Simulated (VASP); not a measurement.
Data:

```
Si
1.0
    5.43574     0.00000     0.00000
    0.00000     3.84365     0.00000
    0.00000     0.00000    26.54404
Si
12
Direct
  0.12500   0.00000   0.68100
  0.37500   0.50000   0.68100
  0.62500   0.50000   0.60860
  0.87500   0.00000   0.60860
  0.12500   0.00000   0.53620
  0.37500   0.50000   0.53620
  0.62500   0.50000   0.46380
  0.87500   0.00000   0.46380
  0.12500   0.00000   0.39140
  0.37500   0.50000   0.39140
  0.62500   0.50000   0.31900
  0.87500   0.00000   0.31900
```

Level of theory: PBEsol GGA, VASP's PBE PAW potentials (set 64) (plane waves; VASP 6.6.1). Run with PREC = Normal, EDIFF = 1E-5, 400 eV cut-off, 5×7×1 Γ-centred mesh, first-order Methfessel-Paxton smearing of 0.10 eV, potentials Si.

Question: The ions are relaxed at fixed cell, with the symmetry of the starting structure kept. What does this cell relax into?

Answer: 
```
Si
1.0
    5.43574     0.00000     0.00000
    0.00000     3.84365     0.00000
    0.00000     0.00000    26.54404
Si
12
Cartesian
  0.76784   0.00000  17.85572
  1.95003   1.92182  17.85572
  3.43808   1.92182  16.12693
  4.71553   0.00000  16.12693
  0.68746   0.00000  14.23503
  2.03041   1.92182  14.23503
  3.40533   1.92182  12.30901
  4.74828   0.00000  12.30901
  0.72021   0.00000  10.41712
  1.99766   1.92182  10.41712
  3.48571   1.92182   8.68832
  4.66790   0.00000   8.68832
```

Question: How much energy does the relaxation gain?

Answer: The energy (σ→0) changes by -17.4 meV/atom, in 16 ionic steps.

The cell is a thin slab with vacuum, built from Si (diamond): (110) face, unreconstructed. The kept symmetry holds the two atoms of each surface layer at one height, so the surface chains can't buckle. A start with the two atoms at different heights could relax further, to a lower energy.
